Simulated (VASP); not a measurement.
# LiLaO2 (R-3m) in VASP: further runs, part 2 of 2

VASP 6.6.1.

## 3. Single point, r2SCAN

POSCAR

```
LiLaO2
1.0
    1.8198819584      1.0507093386      5.1114468042
   -1.8198819584      1.0507093386      5.1114468042
    0.0000000000     -2.1014186772      5.1114468042
Li La O
1 1 2
Direct
    1.0000000000      0.0000000000      0.0000000000
    0.5000000000      0.5000000000      0.5000000000
    0.2467036972      0.2467036972      0.2467036972
    0.7532963028      0.7532963028      0.7532963028
```

INCAR.step1

```
SYSTEM = LiLaO2
PREC = Accurate ; ENCUT = 520
ISMEAR = 0 ; SIGMA = 0.01
LREAL = .FALSE. ; LASPH = .TRUE.
NELM = 60 ; NBANDS = 21
GGA = PE ; ALGO = Normal
EDIFF = 1E-4 ; LWAVE = .TRUE.
LCHARG = .FALSE.
```

INCAR.step2

```
SYSTEM = LiLaO2
PREC = Accurate ; ENCUT = 520
EDIFF = 1E-6 ; ISMEAR = 0
SIGMA = 0.01 ; LREAL = .FALSE.
LASPH = .TRUE. ; NELM = 60
ALGO = Normal ; ISIF = 2
LWAVE = .FALSE. ; LCHARG = .TRUE.
METAGGA = R2SCAN ; LMIXTAU = .TRUE.
LELF = .TRUE. ; LVHAR = .TRUE.
NBANDS = 21 ; ISTART = 1
```

KPOINTS

```
regular mesh
0
G
  9 9 9
  0 0 0
```

Potentials or basis: VASP PAW PBE potentials, release 64 (Li_sv, La, O).

The run is started by

```bash
cat potpaw_PBE.64/Li_sv/POTCAR potpaw_PBE.64/La/POTCAR potpaw_PBE.64/O/POTCAR > POTCAR
cp INCAR.step1 INCAR
mpirun -np 1 vasp_std > vasp.out
cp INCAR.step2 INCAR
mpirun -np 1 vasp_std > vasp.out
```

OUTCAR:

```text
SYSTEM = LiLaO2
   PREC = Accurate
   ENCUT = 520
   EDIFF = 1E-6
   ISMEAR = 0
   LREAL = .FALSE.
   LASPH = .TRUE.
   NELM = 60
   ISIF = 2
   METAGGA = R2SCAN
   ISTART = 1

 ion  position               nearest neighbor table
   1  0.000  0.000  0.000-
   2  0.500  0.500  0.500-   3 2.43   3 2.43   4 2.43   4 2.43   3 2.43   4 2.43
   3  0.247  0.247  0.247-   2 2.43   2 2.43   2 2.43
   4  0.753  0.753  0.753-   2 2.43   2 2.43   2 2.43

  LATTYP: Found a trigonal (rhomboedric) cell.
 ALAT       =     5.5265585032
 COS(alpha) =     0.7831262988

  Lattice vectors:

 A1 = (   1.8198819584,   1.0507093386,   5.1114468042)
 A2 = (  -1.8198819584,   1.0507093386,   5.1114468042)
 A3 = (   0.0000000000,  -2.1014186772,   5.1114468042)

Analysis of symmetry for initial positions (statically):
=====================================================================
 Subroutine PRICEL returns:
 Original cell was already a primitive cell.

[... 171 lines left out ...]
  free energy    TOTEN  =       -55.54069130 eV

  energy without entropy =      -55.54069130  energy(sigma->0) =      -55.54069130

 E-fermi :   4.0084     XC(G=0): -10.3800

 val. band max:        3.9041553335   @ k =  -0.4444   0.1111   0.1111
 cond. band min:       8.5059153842   @ k =   0.4444   0.4444  -0.0000
 fundamental gap:      4.6017600507
 Fermi energy:         4.0083903991

 k-point     1 :       0.0000    0.0000    0.0000
  band No.  band energies     occupation
      1     -42.0558      2.00000
      2     -26.7550      2.00000
      3     -13.5745      2.00000
      4     -12.5000      2.00000
      5      -9.3878      2.00000
      6      -9.3878      2.00000
[... 565 lines left out ...]
     20      10.5635      0.00000
     21      10.6050      0.00000

 [... further k-points ...]

------------------------ aborting loop because EDIFF is reached ----------------------------------------

  FORCE on cell =-STRESS in cart. coord.  units (eV):
  Direction    XX          YY          ZZ          XY          YZ          ZX
  --------------------------------------------------------------------------------------
  -------------------------------------------------------------------------------------
  Total       -0.6430082     -0.6430082     -0.5969343      0.0000000      0.0000000      0.0000000
  in kB      -17.5673464    -17.5673464    -16.3085823      0.0000000      0.0000000      0.0000000
  external PRESSURE =     -17.1477584 kB  Pullay stress =       0.0000000 kB

 VOLUME and BASIS-vectors are now :
 -----------------------------------------------------------------------------
  energy-cutoff  :      520.00
  volume of cell :       58.64
      direct lattice vectors                 reciprocal lattice vectors
     1.819881958  1.050709339  5.111446804     0.274743094  0.158622999  0.065213108
    -1.819881958  1.050709339  5.111446804    -0.274743094  0.158622999  0.065213108
     0.000000000 -2.101418677  5.111446804     0.000000000 -0.317245999  0.065213108

 POSITION                                       TOTAL-FORCE (eV/Angst)
 -----------------------------------------------------------------------------------
      0.00000      0.00000      0.00000        -0.000000     -0.000000      0.000000
      0.00000      0.00000      7.66717         0.000000      0.000000      0.000000
      0.00000      0.00000      3.78304        -0.000000     -0.000000     -0.023485
      0.00000      0.00000     11.55130        -0.000000      0.000000      0.023485
 -----------------------------------------------------------------------------------
    total drift:                                0.000000      0.000000      0.000000

  FREE ENERGIE OF THE ION-ELECTRON SYSTEM (eV)
  ---------------------------------------------------
  free  energy   TOTEN  =       -55.5406913043 eV

  energy  without entropy=      -55.5406913043  energy(sigma->0) =      -55.54069130
```

OUTCAR.step1:

```text
SYSTEM = LiLaO2
   PREC = Accurate
   ENCUT = 520
   ISMEAR = 0
   LREAL = .FALSE.
   LASPH = .TRUE.
[... 807 lines left out ...]
      0.00000      0.00000      7.66717         0.000000     -0.000000     -0.000000
      0.00000      0.00000      3.78304         0.000000     -0.000000     -0.015366
      0.00000      0.00000     11.55130         0.000000      0.000000      0.015366
 -----------------------------------------------------------------------------------
    total drift:                                0.000000     -0.000000      0.000000

  FREE ENERGIE OF THE ION-ELECTRON SYSTEM (eV)
  ---------------------------------------------------
  free  energy   TOTEN  =       -27.3333611029 eV

  energy  without entropy=      -27.3333611029  energy(sigma->0) =      -27.33336110
```

Wall time 9.4 min (1 thread of Intel Xeon 6975P-C (Granite Rapids), shared host); peak memory 0.37 GiB.

Results:

```yaml
Free_energy: -55.5407 eV
Largest_force: 0.023 eV/Å
Band_gap_on_the_k_mesh: 4.60 eV, indirect (least direct gap 4.89 eV)
```

Forces in eV/Å, atoms in the order of the input:
```
Li   0.000  0.000  0.000
La   0.000  0.000  0.000
O    0.000  0.000 -0.023
O    0.000  0.000  0.023
```

Caveat: the cutoff is under 1.25 times the usual one of these potentials, so pressure, stress and relaxed cells hold a basis-set (Pulay) error; the PAW data sets were made with another functional, which shifts forces and pressure a little; spin-orbit coupling is left out, which moves the levels of the heavy elements; an odd mesh through Γ misses points on the zone boundary, where band edges often lie. r2SCAN opens gaps a little over a GGA but as a rule still falls short of measured ones.

## 4. Relaxation of cell and atoms, PBE

INCAR

```
PREC = Accurate
ENCUT = 600
EDIFF = 1E-6
ISMEAR = 0
SIGMA = 0.02
LREAL = False
LASPH = True
NELM = 100
ALGO = Normal
ISIF = 3
LWAVE = False
LCHARG = False
GGA = PE
IBRION = 2
NSW = 100
EDIFFG = -0.005
```

KPOINTS

```
regular mesh
0
Gamma
  9 9 9
```

POSCAR

```
LiLaO2
1.0
    1.8195856200      1.0505382475      5.1144269735
   -1.8195856200      1.0505382475      5.1144269735
    0.0000000000     -2.1010764950      5.1144269735
Li La O
1 1 2
Direct
    1.0000000000      0.0000000000      0.0000000000
    0.5000000000      0.5000000000      0.5000000000
    0.2467671398      0.2467671398      0.2467671398
    0.7532328602      0.7532328602      0.7532328602
```

Potentials or basis: VASP PAW PBE potentials, release 64 (Li_sv, La, O).

The run is started by

```bash
cat potpaw_PBE.64/Li_sv/POTCAR potpaw_PBE.64/La/POTCAR potpaw_PBE.64/O/POTCAR > POTCAR
mpirun -np 1 vasp_std > vasp.out
```

OUTCAR:

```text
PREC = Accurate
   ENCUT = 600
   EDIFF = 1E-6
   ISMEAR = 0
   LREAL = False
   LASPH = True
   NELM = 100
   ISIF = 3
   GGA = PE
   IBRION = 2
   NSW = 100
   EDIFFG = -0.005

 ion  position               nearest neighbor table
   1  0.000  0.000  0.000-
   2  0.500  0.500  0.500-   3 2.43   4 2.43   3 2.43   3 2.43   4 2.43   4 2.43
   3  0.247  0.247  0.247-   2 2.43   2 2.43   2 2.43
   4  0.753  0.753  0.753-   2 2.43   2 2.43   2 2.43

  LATTYP: Found a trigonal (rhomboedric) cell.
 ALAT       =     5.5291849042
 COS(alpha) =     0.7834028388

  Lattice vectors:

 A1 = (   1.8195856200,   1.0505382475,   5.1144269735)
 A2 = (  -1.8195856200,   1.0505382475,   5.1144269735)
 A3 = (   0.0000000000,  -2.1010764950,   5.1144269735)

Analysis of symmetry for initial positions (statically):
[... 416 lines left out ...]

  energy without entropy =      -27.33761724  energy(sigma->0) =      -27.33761724

 E-fermi :   4.4434     XC(G=0):  -9.8636

 val. band max:        4.2289292741   @ k =  -0.4444   0.1111   0.1111
 cond. band min:       8.3754061045   @ k =   0.4444   0.4444  -0.0000
 fundamental gap:      4.1464768304
 Fermi energy:         4.4434437299

 k-point     1 :       0.0000    0.0000    0.0000
  band No.  band energies     occupation
      1     -40.3650      2.00000
      2     -25.5021      2.00000
      3     -12.3546      2.00000
      4     -11.2240      2.00000
      5      -8.6028      2.00000
      6      -8.6028      2.00000
[... 457 lines left out ...]
      4     -11.4091      2.00000
      5      -9.3392      2.00000
      6      -9.0298      2.00000
[... 9 lines left out ...]
     16       9.4794      0.00000
     17       9.6128      0.00000

 [... further k-points ...]

------------------------ aborting loop because EDIFF is reached ----------------------------------------

  FORCE on cell =-STRESS in cart. coord.  units (eV):
  Direction    XX          YY          ZZ          XY          YZ          ZX
  --------------------------------------------------------------------------------------
  -------------------------------------------------------------------------------------
  Total        0.0013865      0.0013865      0.0110219      0.0000000      0.0000000      0.0000000
  in kB        0.0380781      0.0380781      0.3027008      0.0000000      0.0000000      0.0000000
  external PRESSURE =       0.1262857 kB  Pullay stress =       0.0000000 kB
[... 19 lines left out ...]
  FREE ENERGIE OF THE ION-ELECTRON SYSTEM (eV)
  ---------------------------------------------------
  free  energy   TOTEN  =       -27.3376172420 eV

  energy  without entropy=      -27.3376172420  energy(sigma->0) =      -27.33761724

 reached required accuracy - stopping structural energy minimisation
```

Wall time 7 min (1 thread of Intel Xeon 6975P-C (Granite Rapids), shared host); peak memory 0.44 GiB.

What came out:

```yaml
Free_energy: -27.3376 eV
Relaxed_volume: 14.58 Å³/atom
Relaxed_cell: a = 5.510 Å, b = 5.510 Å, c = 5.510 Å, α = 38.54°, β = 38.54°, γ = 38.54°
Space_group_after_relaxing_to_0.05_Å: R-3m (No. 166)
Energy_gained_by_relaxing: 0.1 meV/atom
Ionic_steps: 7
Pressure_after_relaxing: 0.0 GPa
Largest_force_after_relaxing: 0.004 eV/Å
Band_gap_on_the_k_mesh: 4.15 eV, indirect (least direct gap 4.42 eV)
```

Forces on the atoms (eV/Å):
```
Li   0.000  0.000  0.000
La   0.000  0.000  0.000
O    0.000  0.000  0.004
O    0.000  0.000 -0.004
```

The path:
| step | energy change (eV) | largest force (eV/Å) | pressure (GPa) | volume (Å³) |
| --- | --- | --- | --- | --- |
| 1 | 0.0000 | 0.0279 | -0.43 | 58.66 |
| 2 | -0.0002 | 0.0315 | 0.24 | 58.32 |
| 3 | -0.0003 | 0.0092 | -0.01 | 58.45 |
| 4 | -0.0003 | 0.0081 | -0.01 | 58.43 |
| 5 | -0.0004 | 0.0055 | -0.01 | 58.37 |
| 6 | -0.0003 | 0.0002 | 0.00 | 58.25 |
| 7 | -0.0004 | 0.0040 | 0.01 | 58.34 |

Final structure:
```xyz
4
Lattice="1.8182 1.0497 5.0942 -1.8182 1.0497 5.0942 0.0000 -2.0995 5.0942" Properties=species:S:1:pos:R:3 pbc="T T T"
Li    0.0000    0.0000    0.0000
La    0.0000    0.0000    7.6413
O     0.0000    0.0000    3.7724
O     0.0000    0.0000   11.5101
```

Caveat: the cutoff is under 1.25 times the usual one of these potentials, so pressure, stress and relaxed cells hold a basis-set (Pulay) error; spin-orbit coupling is left out, which moves the levels of the heavy elements; an odd mesh through Γ misses points on the zone boundary, where band edges often lie.

## 5. Summary

| task | level | cell | cutoff (eV) | smearing | gap on the mesh (eV) | largest force (eV/Å) |
| --- | --- | --- | --- | --- | --- | --- |
| single point | PBE | as given | 520 | gaussian 0.02 eV | 4.15 | 0.01 |
| single point | r2SCAN | as given | 520 | gaussian 0.01 eV | 4.60 | 0.02 |
| relaxation of cell and atoms | PBE | relaxed | 600 | gaussian 0.02 eV | 4.15 | - |

Alike in all rows: potentials or basis VASP PAW PBE potentials, release 64 (Li_sv, La, O); no spin polarisation; k mesh 9 × 9 × 9.

Caveats: the cutoff is under 1.25 times the usual one of these potentials, so pressure, stress and relaxed cells hold a basis-set (Pulay) error; spin-orbit coupling is left out, which moves the levels of the heavy elements; an odd mesh through Γ misses points on the zone boundary, where band edges often lie; the PAW data sets were made with another functional, which shifts forces and pressure a little (some runs).

Total energies depend on the potentials used, so only differences within one code and one set of settings carry meaning.
